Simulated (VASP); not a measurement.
Input:

```
AuZn
1.0
    3.15000     0.00000     0.00000
    0.00000     3.15000     0.00000
    0.00000     0.00000     3.15000
Zn Au
1 1
Direct
  0.48681   0.49682   0.49617
  0.01319   0.00318   0.00383
```

Method: PBE GGA, VASP's PBE PAW potentials (set 64) (plane waves; VASP). Settings: 300 eV cut-off, 8×8×8 Γ-centred mesh, Gaussian smearing of 0.20 eV, potentials Zn Au.

At this cut-off the stress carries a Pulay error, which pulls relaxed volumes low.

### Question
Which forces act on the atoms, in eV/Å?

### Answer

| atom | Fx | Fy | Fz |
|---|---|---|---|
| Zn1 | 0.315 | 0.078 | 0.094 |
| Au2 | -0.315 | -0.078 | -0.094 |

### Question
Give the stress tensor in GPa (positive for a compressed cell).

### Answer

```
4.41  0.16  0.20
0.16  4.70  0.05
0.20  0.05  4.69
```
The pressure is its mean diagonal, 4.60 GPa.

The structure is a typed AuZn crystal. The cell was not relaxed at this level, atoms are displaced from their ideal sites. The electron count is odd and the run is not spin-polarised, which forces a metal.
